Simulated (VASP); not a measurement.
Computed with PBE GGA, VASP's PBE PAW potentials (set 64) (plane waves; VASP 6.6.1).

Input for VASP

INCAR:
```
ALGO = Normal
EDIFF = 1E-04
ENCUT = 150
GGA = PE
ISIF = 2
ISMEAR = 0
LASPH = .TRUE.
LCHARG = .FALSE.
LMAXMIX = 4
LREAL = .FALSE.
LWAVE = .FALSE.
NELM = 100
PREC = Accurate
SIGMA = 0.136
SYSTEM = Ru
```

File POSCAR:
```
Ru
1
    2.7460100000     0.0000000000     0.0000000000
   -1.3730050000     2.3781150000     0.0000000000
    0.0000000000     0.0000000000     4.3282800000
Ru
2
Direct
  0.3333330000   0.6666670000   0.2500000000
  0.6666670000   0.3333330000   0.7500000000
```

### KPOINTS
```
kpoints
0
Gamma
  4 4 4
0.5 0.5 0.5
```

POTCAR, in this order: Ru_pv (PBE.64 set). Program: vasp_std.

Output of the run:

OUTCAR:
```
 ion  position               nearest neighbor table
   1  0.333  0.667  0.250-   2 2.68   2 2.68   2 2.68   2 2.68   2 2.68   2 2.68
   2  0.667  0.333  0.750-   1 2.68   1 2.68   1 2.68   1 2.68   1 2.68   1 2.68
  LATTYP: Found a hexagonal cell.
 ALAT       =     2.7460100000
 C/A-ratio  =     1.5762069330
 Subroutine PRICEL returns:
 Original cell was already a primitive cell.
 Subroutine GETGRP returns: Found 24 space group operations
The static configuration has the point symmetry D_3d.
 The point group associated with its full space group is D_6h.
The dynamic configuration has the point symmetry D_3d.
 Subroutine INISYM returns: Found 24 space group operations
 Subroutine IBZKPT returns following result:
 Found     12 irreducible k-points:

 Following reciprocal coordinates:
            Coordinates               Weight
  0.125000  0.125000  0.125000     12.000000
  0.375000  0.125000  0.125000     24.000000
 -0.375000  0.125000  0.125000     24.000000
 -0.125000  0.125000  0.125000     12.000000
  0.375000  0.375000  0.125000     12.000000
 -0.375000  0.375000  0.125000     12.000000
  0.125000  0.125000  0.375000     12.000000
  0.375000  0.125000  0.375000     24.000000
 -0.375000  0.125000  0.375000     24.000000
 -0.125000  0.125000  0.375000     12.000000
  0.375000  0.375000  0.375000     12.000000
 -0.375000  0.375000  0.375000     12.000000
   k-points           NKPTS =     12   k-points in BZ     NKDIM =     12   number of bands    NBANDS=     18
   number of dos      NEDOS =    301   number of ions     NIONS =      2
   total plane-waves  NPLWV =   2592
   dimension x,y,z NGX =    12 NGY =   12 NGZ =   18
   dimension x,y,z NGXF=    24 NGYF=   24 NGZF=   36
   ions per type =               2
   PREC   = accura    normal or accurate (medium, high low for compatibility)
   ISTART =      0    job   : 0-new  1-cont  2-samecut
   ICHARG =      2    charge: 1-file 2-atom 10-const
   ISPIN  =      1    spin polarized calculation?
...
```

### OSZICAR
```
       N       E                     dE             d eps       ncg     rms          rms(c)
DAV:   1     0.820579629309E+02    0.82058E+02   -0.99890E+03   556   0.694E+02
DAV:   2    -0.140685668131E+02   -0.96127E+02   -0.92854E+02   460   0.224E+02
DAV:   3    -0.152436245905E+02   -0.11751E+01   -0.11671E+01   448   0.237E+01
DAV:   4    -0.152487070798E+02   -0.50825E-02   -0.50817E-02   454   0.145E+00
DAV:   5    -0.152487818472E+02   -0.74767E-04   -0.74768E-04   442   0.142E-01    0.414E+01
DAV:   6    -0.105598855472E+02    0.46889E+01   -0.10491E+01   436   0.290E+01    0.106E+01
DAV:   7    -0.102131455764E+02    0.34674E+00   -0.13542E+00   444   0.100E+01    0.141E+00
DAV:   8    -0.102209134842E+02   -0.77679E-02   -0.11080E-02   524   0.626E-01    0.431E-01
DAV:   9    -0.102210888080E+02   -0.17532E-03   -0.19975E-03   440   0.371E-01    0.874E-02
DAV:  10    -0.102210681636E+02    0.20644E-04   -0.25904E-05   218   0.378E-02
   1 F= -.10221068E+02 E0= -.10215760E+02  d E =-.106156E-01
```

OUTCAR:
```
------------------------ aborting loop because EDIFF is reached ----------------------------------------
  FORCE on cell =-STRESS in cart. coord.  units (eV):
  Direction    XX          YY          ZZ          XY          YZ          ZX
  --------------------------------------------------------------------------------------
  Total     -119.0688589   -119.0689171   -116.5087224      0.0000000      0.0000000      0.0000000
  in kB    -6749.2957559  -6749.2990535  -6604.1770498      0.0000000      0.0000000      0.0000000
  external PRESSURE =   -6700.9239531 kB  Pullay stress =       0.0000000 kB
  volume of cell :       28.27
      direct lattice vectors                 reciprocal lattice vectors
     2.746010000  0.000000000  0.000000000     0.364164734  0.210250556  0.000000000
    -1.373005000  2.378115000  0.000000000     0.000000000  0.420501111  0.000000000
     0.000000000  0.000000000  4.328280000     0.000000000  0.000000000  0.231038657
 POSITION                                       TOTAL-FORCE (eV/Angst)
 -----------------------------------------------------------------------------------
     -0.00000      1.58541      1.08207        -0.000000      0.000000      0.000000
      1.37301      0.79270      3.24621         0.000000     -0.000000      0.000000
 -----------------------------------------------------------------------------------
    total drift:                               -0.001147      0.000662     -0.000312
  FREE ENERGIE OF THE ION-ELECTRON SYSTEM (eV)
  ---------------------------------------------------
  free  energy   TOTEN  =       -10.2210681636 eV

  energy  without entropy=      -10.2104525929  energy(sigma->0) =      -10.21576038
```
(Selected blocks of OUTCAR.)

File OUTCAR:
```
 val. band max:       11.5519710552   @ k =   0.3750   0.1250   0.3750

 cond. band min:      11.6946620604   @ k =  -0.1250   0.1250   0.3750


 Fermi energy:        11.6490650012

 k-point     1 :       0.1250    0.1250    0.1250
  band No.  band energies     occupation
      1     -31.2116      2.00000
      2     -31.1209      2.00000
      3     -30.9620      2.00000
      4     -30.8684      2.00000
      5     -30.7807      2.00000
      6     -30.3578      2.00000
      7       6.0668      2.00000
      8       7.0699      2.00000
      9       8.1617      2.00000
     10       8.5792      2.00000
     11       9.2726      2.00000
     12       9.4984      2.00000
     13      10.2502      2.00000
     14      10.3867      2.00000
     15      10.9743      2.00000
     16      11.1155      2.00000
     17      13.1026      0.00000
     18      17.8944      0.00000

 k-point     2 :       0.3750    0.1250    0.1250
  band No.  band energies     occupation
      1     -31.2433      2.00000
      2     -31.1925      2.00000
      3     -30.9550      2.00000
      4     -30.9277      2.00000
      5     -30.7171      2.00000
      6     -30.4768      2.00000
      7       6.5046      2.00000
      8       6.6081      2.00000
      9       7.5398      2.00000
     10       8.5695      2.00000
     11       8.9277      2.00000
     12      10.1871      2.00000
     13      10.5464      2.00000
     14      12.6222      0.00000
     15      13.1422      0.00000
     16      13.2138      0.00000
     17      15.6830      0.00000
     18      19.2270      0.00000

 k-point     3 :      -0.3750    0.1250    0.1250
  band No.  band energies     occupation
      1     -31.4035      2.00000
      2     -31.2047      2.00000
      3     -30.9733      2.00000
      4     -30.8821      2.00000
      5     -30.8252      2.00000
      6     -30.3472      2.00000
      7       6.7896      2.00000
      8       7.0830      2.00000
      9       7.6774      2.00000
...
```

A cutoff of 150 eV is far too low for Ru_pv, which treats the 4p semicore states as valence. The total energy is far from converged, and the pressure of about -670 GPa is an artefact of the cutoff (Pulay stress), not a property of Ru at this volume. Relaxing the cell with these settings would shrink it wrongly. The separate band edges in the output are an artefact of the coarse k-mesh: hcp Ru is a metal and has no gap.

The structure comes from a computed database's Ru entry; how it stands against other phases isn't given here. The cell was not relaxed at this level. The k-mesh is coarse (spacing up to 0.66 per Å, 2π included), so the numbers may not be converged in it. The run is one of a series of settings (EDIFF = 1E-04, ENCUT = 150, KPOINTS 4×4×4 Γ-centred mesh shifted by (0.5, 0.5, 0.5) against the base run), some of them coarse on purpose.
